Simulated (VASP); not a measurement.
Computed with PBEsol GGA with spin-orbit coupling, VASP's PBE PAW potentials (set 64) (plane waves; VASP 6.6.1).

The input files of a VASP run:

INCAR:
```
ALGO=Normal
EDIFF=1E-6
ENCUT=300
GGA=PS
GGA_COMPAT=.FALSE.
ISIF=2
ISMEAR=-1
LASPH=.TRUE.
LCHARG=.FALSE.
LMAXMIX=6
LNONCOLLINEAR=.TRUE.
LORBIT=11
LREAL=.FALSE.
LSORBIT=.TRUE.
LWAVE=.FALSE.
MAGMOM=0.0 0.0 0.0 0.0 0.0 0.0 0.0 0.0 0.0 0.0 0.0 0.0 0.0 0.0 0.0 0.0 0.0 0.0
NELM=100
PREC=Accurate
SIGMA=0.1
SYSTEM=Ta2Co
```

### POSCAR
```
Ta2Co
6.084280
 -0.5000000000   0.5000000000   0.4080614304
  0.5000000000  -0.5000000000   0.4080614304
  0.5000000000   0.5000000000  -0.4080614304
Ta Co
4 2
Direct
  0.1613500000   0.6613500000   0.8227000000
  0.8386500000   0.3386500000   0.1773000000
  0.6613500000   0.8386500000   0.5000000000
  0.3386500000   0.1613500000   0.5000000000
  0.7500000000   0.7500000000   0.0000000000
  0.2500000000   0.2500000000   0.0000000000
```

### KPOINTS
```
Regular mesh
0
gamma
  6 6 6
0 0 0
```

POTCAR, in this order: Ta_pv Co (PBE.64 set). Program: vasp_ncl.

Output

### OSZICAR
```
       N       E                     dE             d eps       ncg     rms          rms(c)
DAV:   1     0.516402626356E+03    0.51640E+03   -0.22972E+04  4560   0.127E+03
DAV:   2    -0.256032078509E+02   -0.54201E+03   -0.52667E+03  4508   0.431E+02
DAV:   3    -0.723560372493E+02   -0.46753E+02   -0.42713E+02  5314   0.126E+02
DAV:   4    -0.761104995148E+02   -0.37545E+01   -0.36477E+01  5880   0.312E+01
DAV:   5    -0.762544779048E+02   -0.14398E+00   -0.14332E+00  6632   0.602E+00    0.375E+01
DAV:   6    -0.943634214625E+02   -0.18109E+02   -0.16452E+02  5878   0.143E+02    0.425E+01
DAV:   7    -0.701682979805E+02    0.24195E+02   -0.74916E+01  5658   0.811E+01    0.140E+01
DAV:   8    -0.719219223107E+02   -0.17536E+01   -0.19401E+01  6630   0.280E+01    0.154E+01
DAV:   9    -0.703483316772E+02    0.15736E+01   -0.10558E+01  6200   0.291E+01    0.426E+00
DAV:  10    -0.703422898273E+02    0.60418E-02   -0.47877E-01  5782   0.426E+00    0.299E+00
DAV:  11    -0.703107795642E+02    0.31510E-01   -0.38159E-02  6188   0.115E+00    0.214E+00
DAV:  12    -0.702811996262E+02    0.29580E-01   -0.36292E-02  6428   0.182E+00    0.907E-01
DAV:  13    -0.702767170610E+02    0.44826E-02   -0.16582E-02  6280   0.107E+00    0.219E-01
DAV:  14    -0.702768814623E+02   -0.16440E-03   -0.11716E-03  5382   0.213E-01    0.231E-01
DAV:  15    -0.702765316056E+02    0.34986E-03   -0.85726E-04  6180   0.333E-01    0.520E-02
DAV:  16    -0.702765319736E+02   -0.36801E-06   -0.67421E-05  4768   0.428E-02    0.290E-02
DAV:  17    -0.702765319489E+02    0.24741E-07   -0.56902E-06  5096   0.151E-02
   1 F= -.70276532E+02 E0= -.70188194E+02  d E =-.176675E+00  mag=    -0.0000     0.0000     0.0000
```

### OUTCAR
```
------------------------ aborting loop because EDIFF is reached ----------------------------------------
  FORCE on cell =-STRESS in cart. coord.  units (eV):
  Direction    XX          YY          ZZ          XY          YZ          ZX
  --------------------------------------------------------------------------------------
  Total       -2.2392597     -2.2392597     -2.8375168      0.0000000      0.0000000      0.0000000
  in kB      -39.0356957    -39.0356957    -49.4647596      0.0000000      0.0000000      0.0000000
  external PRESSURE =     -42.5120503 kB  Pullay stress =       0.0000000 kB
  volume of cell :       91.91
      direct lattice vectors                 reciprocal lattice vectors
    -3.042140000  3.042140000  2.482760000     0.000000000  0.164357985  0.201388777
     3.042140000 -3.042140000  2.482760000     0.164357985  0.000000000  0.201388777
     3.042140000  3.042140000 -2.482760000     0.164357985  0.164357985  0.000000000
 POSITION                                       TOTAL-FORCE (eV/Angst)
 -----------------------------------------------------------------------------------
      4.02384      0.98170      0.00000         0.002734      0.002734     -0.000000
     -0.98170      2.06044      2.48276        -0.002734     -0.002734      0.000000
      2.06044      0.98170      2.48276        -0.002734      0.002734     -0.000000
      0.98170      2.06044      0.00000         0.002734     -0.002734     -0.000000
      0.00000      0.00000      3.72414         0.000000     -0.000000     -0.000000
      0.00000      0.00000      1.24138         0.000000      0.000000     -0.000000
 -----------------------------------------------------------------------------------
    total drift:                                0.000000      0.000000      0.000000
  FREE ENERGIE OF THE ION-ELECTRON SYSTEM (eV)
  ---------------------------------------------------
  free  energy   TOTEN  =       -70.2765319489 eV

  energy  without entropy=      -70.0998567595  energy(sigma->0) =      -70.18819435

 total charge

# of ion       s       p       d       tot
------------------------------------------
    1        0.369   6.191   2.332   8.892
    2        0.369   6.191   2.332   8.892
    3        0.369   6.191   2.332   8.892
    4        0.369   6.191   2.332   8.892
    5        0.582   0.626   7.364   8.573
    6        0.582   0.626   7.364   8.573
--------------------------------------------------
tot          2.640  26.017  24.058  52.714

 magnetization (x)

# of ion       s       p       d       tot
------------------------------------------
    1       -0.000  -0.000   0.000   0.000
    2       -0.000  -0.000   0.000   0.000
    3        0.000   0.000  -0.000  -0.000
    4        0.000   0.000  -0.000  -0.000
    5        0.000  -0.000   0.000  -0.000
    6        0.000  -0.000   0.000  -0.000
--------------------------------------------------
tot          0.000  -0.000   0.000  -0.000

 magnetization (y)

# of ion       s       p       d       tot
------------------------------------------
    1        0.000   0.000  -0.000   0.000
    2        0.000   0.000  -0.000  -0.000
    3       -0.000  -0.000   0.000   0.000
    4       -0.000  -0.000   0.000   0.000
    5        0.000   0.000   0.000   0.000
    6        0.000   0.000   0.000   0.000
--------------------------------------------------
tot          0.000   0.000   0.000   0.000

 magnetization (z)

# of ion       s       p       d       tot
------------------------------------------
    1        0.000   0.000   0.000   0.000
    2        0.000   0.000   0.000   0.000
    3        0.000   0.000   0.000   0.000
    4        0.000   0.000  -0.000  -0.000
    5        0.000   0.000   0.000   0.000
    6        0.000   0.000   0.000   0.000
--------------------------------------------------
tot          0.000   0.000   0.000   0.000

 Ion:    1  E_soc:     -1.4177616

 Ion:    2  E_soc:     -1.4177616

 Ion:    3  E_soc:     -1.4177616

 Ion:    4  E_soc:     -1.4177616

 Ion:    5  E_soc:     -0.0256247

 Ion:    6  E_soc:     -0.0256247
```
(Selected blocks of OUTCAR.)

**OUTCAR**
```
 val. band max:        6.8171649386   @ k =   0.1667   0.1667   0.1667

 cond. band min:       6.8341285021   @ k =  -0.3333   0.3333   0.1667


 Fermi energy:         6.8261745484

 k-point     1 :       0.0000    0.0000    0.0000
  band No.  band energies     occupation
      1     -32.5471      1.00000
      2     -32.5471      1.00000
      3     -32.5451      1.00000
      4     -32.5451      1.00000
      5     -32.4374      1.00000
      6     -32.4374      1.00000
      7     -32.2587      1.00000
      8     -32.2587      1.00000
      9     -25.0588      1.00000
     10     -25.0588      1.00000
     11     -24.9980      1.00000
     12     -24.9980      1.00000
     13     -24.7804      1.00000
     14     -24.7804      1.00000
     15     -24.7801      1.00000
     16     -24.7801      1.00000
     17     -24.7288      1.00000
     18     -24.7288      1.00000
     19     -24.7172      1.00000
     20     -24.7172      1.00000
     21     -24.2941      1.00000
     22     -24.2941      1.00000
     23     -24.2361      1.00000
     24     -24.2361      1.00000
     25      -1.6627      1.00000
     26      -1.6627      1.00000
     27       2.4686      1.00000
     28       2.4686      1.00000
     29       2.6599      1.00000
     30       2.6599      1.00000
     31       2.9728      1.00000
     32       2.9728      1.00000
     33       3.0420      1.00000
     34       3.0420      1.00000
     35       3.8390      1.00000
     36       3.8390      1.00000
     37       4.0420      1.00000
     38       4.0420      1.00000
     39       4.7460      1.00000
     40       4.7460      1.00000
     41       4.8524      1.00000
     42       4.8524      1.00000
     43       5.1429      1.00000
     44       5.1429      1.00000
     45       5.1945      1.00000
     46       5.1945      1.00000
     47       5.2095      1.00000
     48       5.2095      1.00000
     49       5.5684      1.00000
     50       5.5684      1.00000
     51       5.5881      1.00000
...
```

At this cut-off the stress carries a Pulay error, which pulls relaxed volumes low.

The structure comes from a computed database's Ta2Co entry (I4/mcm); how it stands against other phases isn't given here. The cell was not relaxed at this level. The result is a metal: the "val. band max" and "cond. band min" are only the mesh's levels next to the Fermi energy, and the space between them is no band gap. The run is one of a series of settings (GGA_COMPAT = .FALSE., LNONCOLLINEAR = .TRUE., LSORBIT = .TRUE., MAGMOM = 0.0 0.0 0.0 0.0 0.0 0.0 0.0 0.0 0.0 0.0 0.0 0.0 0.0 0.0 0.0 0.0 0.0 0.0, program vasp_ncl against the base run), some of them coarse on purpose.
